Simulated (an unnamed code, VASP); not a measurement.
# SiTe2: VASP beside the unnamed code, part 2 of 2

Wanted: the spread between two codes on one cell, functional and k mesh. The cell is generated by rule, not measured, and may not be a known phase. The cell is taken from a series of runs on this material, whose earlier steps may have relaxed, scaled, displaced or heated it; both programs get it as it stands.

VASP 6.6.1 and the unnamed code.

So far. Step 2 (unnamed code: single point, r2SCAN, pair 1): The run ends at a pressure of 1.57 GPa, with forces up to 1.2 eV/Å. Step 3 (VASP: single point, r2SCAN, pair 1): The run ends at a pressure of 1.60 GPa, with forces up to 1.2 eV/Å.

### 5. VASP: single point, r2SCAN, pair 2

Level of this step: r2SCAN; plane waves and PAW (Si, Te); invented cell (VASP).

A single point takes one fixed geometry, so differences don't come from the geometry; what else differs is listed under the comparison.

Contents of INCAR:

```
SYSTEM = SiTe2
PREC = Accurate
ENCUT = 550
EDIFF = 1E-06
NELM = 120
ISMEAR = 1
SIGMA = 0.2
LREAL = .FALSE.
ALGO = Normal
METAGGA = R2SCAN
LASPH = .TRUE.
NBANDS = 22
LORBIT = 11
LWAVE = .FALSE.
LCHARG = .FALSE.
ISIF = 2
GGA_COMPAT = .FALSE.
LMIXTAU = .TRUE.
KPAR = 2
```

Contents of POSCAR:

```
SiTe2
1.0
    6.4836180842      0.0000000000      0.0000000000
    0.0000000000      6.4836180842      0.0000000000
    0.0000000000      0.0000000000      4.0218749053
Si Te
2 4
Direct
    0.9121141665      0.9710189261      0.0000000000
    0.4121141665      0.5289810739      0.5000000000
    0.3116789886      0.2737158192      0.0000000000
    0.7076648486      0.6697016792      0.0000000000
    0.8116789886      0.2262841808      0.5000000000
    0.2076648486      0.8302983208      0.5000000000
```

Contents of KPOINTS:

```
Automatic mesh
0
Gamma
6 6 12
0 0 0
```

PAW data sets: Si and Te (PBE family, release 64).

On the command line:

```
mpirun -np 2 vasp_std
```

Numbers of over 12 decimals in the logs are rounded to 6 here.

What it wrote:

```text
[banner, memory and clock lines left out]
running    2 mpi-ranks, on    1 nodes
[...]
[... a notice as in an earlier step ...]

 LDA part: xc-table for (None), standard interpolation
 POSCAR, INCAR and KPOINTS ok, starting setup
[...]
entering main loop
       N       E                     dE             d eps       ncg     rms          rms(c)
DAV:   1     0.421435464067E+02    0.42144E+02   -0.12463E+04  4928   0.127E+03
DAV:   2    -0.111229317653E+03   -0.15337E+03   -0.14655E+03  6348   0.181E+02
DAV:   3    -0.122127496282E+03   -0.10898E+02   -0.10477E+02  6282   0.496E+01
DAV:   4    -0.122373015318E+03   -0.24552E+00   -0.24472E+00  6042   0.868E+00
[...]
DAV:  16    -0.117301008394E+03   -0.14038E-03   -0.50849E-05  5144   0.658E-02    0.655E-03
DAV:  17    -0.117301012044E+03   -0.36498E-05   -0.27887E-06  4972   0.153E-02    0.302E-03
DAV:  18    -0.117301011373E+03    0.67127E-06   -0.80910E-07  2890   0.647E-03
   1 F= -.11730101E+03 E0= -.11730199E+03  d E =0.292829E-02
```

Parts of OUTCAR (step 5):

```text
  Total        4.2067294      5.8771633     -1.3271566      0.0000000      0.0000000      0.0000000
  in kB       39.8649983     55.6948360    -12.5767770      0.0000000      0.0000000      0.0000000
  external PRESSURE =      27.6610191 kB  Pullay stress =       0.0000000 kB

 POSITION                                       TOTAL-FORCE (eV/Angst)
 -----------------------------------------------------------------------------------
      5.91380      6.29572      0.00000         0.925019      1.734778      0.000000
      2.67199      3.42971      2.01094         0.925019     -1.734778      0.000000
      2.02081      1.77467      0.00000         0.284873      0.733058      0.000000
      4.58823      4.34209      0.00000        -1.209892     -1.580537      0.000000
      5.26262      1.46714      2.01094         0.284873     -0.733058      0.000000
      1.34642      5.38334      2.01094        -1.209892      1.580537      0.000000
 -----------------------------------------------------------------------------------
    total drift:                                0.000103      0.000000      0.000000

  FREE ENERGIE OF THE ION-ELECTRON SYSTEM (eV)
  ---------------------------------------------------
  free  energy   TOTEN  =      -117.3010113728 eV

  energy  without entropy=     -117.3039396675  energy(sigma->0) =     -117.30198747

[... 2 parts as in an earlier step ...]

[... 1 further part left out ...]
[key lines of the parts left out:]
E-fermi :   6.1815
```

The run ends at a pressure of 2.77 GPa, with forces up to 2.0 eV/Å.

### 6. The unnamed code: single point, r2SCAN, pair 2

The same cell, functional, mesh and smearing now go to the unnamed code, which takes its cutoff from its data sets.

The cell is taken from a series of runs on this material, whose earlier steps may have relaxed, scaled, displaced or heated it; both programs get it as it stands.

Contents of input.yaml:

```yaml
crystal:
  lattice:
    - [6.4836180842, 0.0, 0.0]
    - [0.0, 6.4836180842, 0.0]
    - [0.0, 0.0, 4.0218749053]
  atoms:
    - { symbol: Si, position: [-0.0878858335, -0.0289810739, 0.0] }
    - { symbol: Si, position: [0.4121141665, 0.5289810739, 0.5] }
    - { symbol: Te, position: [0.3116789886, 0.2737158192, 0.0] }
    - { symbol: Te, position: [0.7076648486, 0.6697016792, 0.0] }
    - { symbol: Te, position: [0.8116789886, 0.2262841808, 0.5] }
    - { symbol: Te, position: [0.2076648486, 0.8302983208, 0.5] }
kpoints:
  mp_grid: { grid: [6, 6, 12] }
hamiltonian:
  xc: r2scan
scf:
  occupations: { method: methfessel_paxton, width: 0.2 }
output:
  forces: true
  stress: true
  eigenvalues: true
```

On the command line:

```
dft run input.yaml --threads 8 --pin off --max-ram 14336MiB --backend cpu --events-out ev --progress --plain --runs-dir out
```

What it wrote:

```text
[...]
Crystal: 6 atoms, lattice volume = 169.069 Å³
Basis set: ecut = 500 eV, 4307 PW (Γ), exchange–correlation on 192×192×120 points (64 copies of the dense FFT grid, shifted against one another)
Bands: 44, of which v1, the nominal top of the filled ones, is band 36 counted from 1 (35 counted from 0)
Symmetry: 4 space group operations
[...]
k-point 0: bands = [... 32 lower, 7.5543, 7.6905, 7.7826, 8.7018, 9.1511, 9.1796, 10.3886, 10.8374, ... 4 higher]
  k-point 1: bands = [... 32 lower, 6.9692, 7.9521, 8.2472, 8.8135, 9.1117, 9.4103, 10.4181, 10.9754, ... 4 higher]
  k-point 2: bands = [... 32 lower, 6.1422, 7.8164, 8.4110, 8.6753, 8.9477, 10.1067, 10.7874, 11.4877, ... 4 higher]
  k-point 111: bands = [... 32 lower, 7.2650, 7.2650, 7.3844, 7.3844, 8.3399, 8.3399, 10.6794, 10.6794, ... 4 higher]
[key lines of the parts left out:]
SCF converged after 8 iterations
Free energy (F): -29255.539339 eV
Fermi energy:    8.533129 eV
P = ⅓ Tr σ = 2.7444 GPa (27.444 kbar)
```

Wall time 29 s (8 threads of Arm Neoverse N1, shared host); peak memory 1.3 GiB.

The run ends at a pressure of 2.74 GPa, with forces up to 2.0 eV/Å.

### 7. Differences

What differs besides the data sets and the points named for the pairs above, as far as they apply: the data sets hold 72 valence electrons in the unnamed code (on its default PAW (the set named soft_2) files) and 32 in VASP. Total energies have different zeros and are not compared.

The two programs side by side:

| quantity | unnamed code | VASP | difference |
| --- | --- | --- | --- |
| pressure (GPa) | 2.74 | 2.77 | -0.02 |

Forces (eV/Å; atoms numbered as in POSCAR):

| atom | unnamed code x, y, z | VASP x, y, z |
| --- | --- | --- |
| Si1 | 0.912, 1.732, 0.000 | 0.925, 1.735, 0.000 |
| Si2 | 0.912, -1.732, 0.000 | 0.925, -1.735, 0.000 |
| Te3 | 0.291, 0.749, 0.000 | 0.285, 0.733, 0.000 |
| Te4 | -1.203, -1.565, 0.000 | -1.210, -1.581, 0.000 |
| Te5 | 0.291, -0.749, 0.000 | 0.285, -0.733, 0.000 |
| Te6 | -1.203, 1.565, 0.000 | -1.210, 1.581, 0.000 |

The forces differ by 9.1 meV/Å r.m.s., which is 0.9 % of the r.m.s. force of 0.969 eV/Å (both taken over all components).

### 8. What came out

| Property | Result |
| --- | --- |
| r.m.s. force difference (single point, r2SCAN, pair 1) | 1.5 % of the r.m.s. force |
| r.m.s. force difference (single point, r2SCAN, pair 2) | 0.94 % of the r.m.s. force |

What this shows: The r.m.s. force difference is 1.5 % of the r.m.s. force (single point, r2SCAN, pair 1), within the 3 % picked in this series as the mark of a large difference. The data sets hold unlike numbers of valence electrons (72 in the unnamed code and 32 in VASP), so part of the differences may come from the potentials. Such differences can come from data sets, numerical settings and the points named under the comparisons, not from the functional's error against experiment.

[Lines on the potential files, build, host, timing and source positions are cut from VASP's logs without a mark.]

[Logs are printed without paths, hosts, clocks, repeated set-up lines and the standing remarks that a program may print on its own settings, such as how far it seeks lower states.]

[Hosts, paths, dates, database ids (printed as entryN), source tags and the programs' standing remarks are cut or masked in the printed files.]

[VASP runs that did not converge can be left out without a line of their own.]
